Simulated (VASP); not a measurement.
These are PBEsol GGA, VASP's PBE PAW potentials (set 64) (plane waves; VASP) values and carry that method's errors.

Gaps are without spin-orbit coupling.

Question: Order these relaxed crystals by band gap, smallest first: InGaP2, R3m (160); ZnF2, P4_2/mnm (136); K2PtC2, P-3m1 (164); MgZnO2, P3m1 (156).

Answer: InGaP2, R3m (160) (0.67 eV), K2PtC2, P-3m1 (164) (0.92 eV), MgZnO2, P3m1 (156) (1.69 eV), ZnF2, P4_2/mnm (136) (3.35 eV)
